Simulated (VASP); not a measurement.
OSZICAR of a VASP run on TaAs (space group I4_1md):

File OSZICAR:
```
       N       E                     dE             d eps       ncg     rms          rms(c)
DAV:   1     0.202832610188E+03    0.20283E+03   -0.12391E+04  8616   0.102E+03
DAV:   2    -0.272167776154E+02   -0.23005E+03   -0.22252E+03  9488   0.324E+02
DAV:   3    -0.382303461458E+02   -0.11014E+02   -0.10760E+02 10184   0.656E+01
DAV:   4    -0.384670105503E+02   -0.23666E+00   -0.23477E+00  9928   0.903E+00
DAV:   5    -0.384735867219E+02   -0.65762E-02   -0.65674E-02 10024   0.125E+00    0.206E+01
DAV:   6    -0.366410573648E+02    0.18325E+01   -0.69185E+00 10304   0.158E+01    0.882E+00
DAV:   7    -0.365590746236E+02    0.81983E-01   -0.55298E-01 10832   0.470E+00    0.270E+00
DAV:   8    -0.365437190045E+02    0.15356E-01   -0.45068E-02 10208   0.102E+00    0.860E-01
DAV:   9    -0.365436796415E+02    0.39363E-04   -0.18390E-03  9816   0.240E-01    0.213E-01
DAV:  10    -0.365436696820E+02    0.99595E-05   -0.13561E-03  9968   0.165E-01    0.854E-02
DAV:  11    -0.365436438789E+02    0.25803E-04   -0.48678E-04 10448   0.148E-01    0.128E-02
DAV:  12    -0.365436403067E+02    0.35722E-05   -0.17473E-05 10224   0.316E-02    0.569E-03
DAV:  13    -0.365436392264E+02    0.10803E-05   -0.37559E-06  8672   0.134E-02    0.234E-03
DAV:  14    -0.365436390001E+02    0.22629E-06   -0.33957E-07  6192   0.400E-03
   1 F= -.36543639E+02 E0= -.36516574E+02  d E =-.541306E-01  mag=    -0.0000     0.0000    -0.0000
```

Q: Which electronic solver shows in the log?

A: It is blocked Davidson (ALGO = Normal, or the opening steps of other solvers). The INCAR had ALGO = Normal.

Q: How was spin treated?

A: With non-collinear spinors: mag has three components.

Q: Can the final energy be trusted as converged?

A: The calculation finished and met its thresholds. It stopped with EDIFF = 1E-6, NELM = 100 (PBE GGA with spin-orbit coupling, plane waves, VASP's PBE PAW potentials (set 64)).

The structure comes from a computed database's TaAs entry; how it stands against other phases isn't given here. The cell was not relaxed at this level. The k-mesh is coarse (spacing up to 0.32 per Å, 2π included), so the numbers may not be converged in it. The run is one of a series of settings (GGA_COMPAT = .FALSE., LNONCOLLINEAR = .TRUE., LSORBIT = .TRUE., MAGMOM = 0.0 0.0 0.0 0.0 0.0 0.0 0.0 0.0 0.0 0.0 0.0 0.0, program vasp_ncl against the base run), some of them coarse on purpose.
